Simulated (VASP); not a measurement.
Computed with exact exchange on PBE orbitals, VASP's PBE PAW potentials (set 64) (plane waves; VASP).

VASP ran on this input.

File KPOINTS:
```
Automatic mesh
0
Gamma
4 4 4
0 0 0
```

**POSCAR**
```
NaCl
1
    0.0000000000     2.8932790000     2.8932790000
    2.8932790000     0.0000000000     2.8932790000
    2.8932790000     2.8932790000     0.0000000000
Na Cl
1 1
Direct
  0.0000000000   0.0000000000   0.0000000000
  0.5000000000   0.5000000000   0.5000000000
```

INCAR:
```
SYSTEM = NaCl
PREC = Normal
ENCUT = 500
EDIFF = 1E-8
NELM = 1
ALGO = Eigenval
LREAL = .FALSE.
LASPH = .TRUE.
ISMEAR = 0
SIGMA = 0.01
GGA = PE
LWAVE = .FALSE.
LCHARG = .FALSE.
AEXX = 1.0
ALDAC = 0.0
AGGAC = 0.0
LHFCALC = .TRUE.
PRECFOCK = Normal
ISYM = 3
```

POTCAR, in this order: Na_sv_GW Cl_GW (PBE.64 set). Program: vasp_std. Read from the step before: WAVECAR.

Output of the run:

### OUTCAR
```
 ion  position               nearest neighbor table
   1  0.000  0.000  0.000-
   2  0.500  0.500  0.500-
  LATTYP: Found a face centered cubic cell.
 ALAT       =     5.7865580000
 Subroutine PRICEL returns:
 Original cell was already a primitive cell.
 Subroutine GETGRP returns: Found 48 space group operations
The static configuration has the point symmetry O_h .
The dynamic configuration has the point symmetry O_h .
 Subroutine INISYM returns: Found 48 space group operations
 Subroutine IBZKPT returns following result:
 Found      8 irreducible k-points:

 Following reciprocal coordinates:
            Coordinates               Weight
  0.000000  0.000000  0.000000      1.000000
  0.250000  0.000000  0.000000      8.000000
  0.500000  0.000000  0.000000      4.000000
  0.250000  0.250000  0.000000      6.000000
  0.500000  0.250000  0.000000     24.000000
 -0.250000  0.250000  0.000000     12.000000
  0.500000  0.500000  0.000000      3.000000
 -0.250000  0.500000  0.250000      6.000000
 Subroutine IBZKPT_HF returns following result:
   k-points           NKPTS =      8   k-points in BZ     NKDIM =     64   number of bands    NBANDS=     12
   number of dos      NEDOS =    301   number of ions     NIONS =      2
   total plane-waves  NPLWV =  13824
   dimension x,y,z NGX =    24 NGY =   24 NGZ =   24
   dimension x,y,z NGXF=    48 NGYF=   48 NGZF=   48
   ions per type =               1   1
   PREC   = normal    normal or accurate (medium, high low for compatibility)
   ISTART =      1    job   : 0-new  1-cont  2-samecut
   ICHARG =      0    charge: 1-file 2-atom 10-const
   ISPIN  =      1    spin polarized calculation?
   LNONCOLLINEAR =      F non collinear calculations
   LSORBIT =      F    spin-orbit coupling
   INIWAV =      1    electr: 0-lowe 1-rand  2-diag
   ENCUT  =  500.0 eV  36.75 Ry    6.06 a.u.   7.46  7.46  7.46*2*pi/ulx,y,z
   NELM   =      1;   NELMIN=  2; NELMDL=  0     # of ELM steps
...
```

### OSZICAR
```
       N       E                     dE             d eps       ncg     rms          rms(c)
EIG:   1    -0.142948302249E+02   -0.14295E+02    0.00000E+00     0   0.000E+00
   1 F= -.14294830E+02 E0= -.14294830E+02  d E =-.149840-154
```

### OUTCAR
```
------------------------ aborting loop because EDIFF is reached ----------------------------------------
  volume of cell :       48.44
      direct lattice vectors                 reciprocal lattice vectors
     0.000000000  2.893279000  2.893279000    -0.172814305  0.172814305  0.172814305
     2.893279000  0.000000000  2.893279000     0.172814305 -0.172814305  0.172814305
     2.893279000  2.893279000  0.000000000     0.172814305  0.172814305 -0.172814305
  FREE ENERGIE OF THE ION-ELECTRON SYSTEM (eV)
  ---------------------------------------------------
  free  energy   TOTEN  =       -14.2948302249 eV

  energy  without entropy=      -14.2948302249  energy(sigma->0) =      -14.29483022

  exchange ACFDT corr.  =         0.00000000  see jH, gK, PRB 81, 115126
```
(Selected blocks of OUTCAR.)

The energy is the Hartree–Fock expression evaluated once on PBE orbitals; it holds no correlation energy.

The compound is NaCl in the rock salt structure. This cell is one point of a volume scan, at 1.08 of the reference volume. The k-mesh is coarse (spacing up to 0.47 per Å, 2π included), so the numbers may not be converged in it.
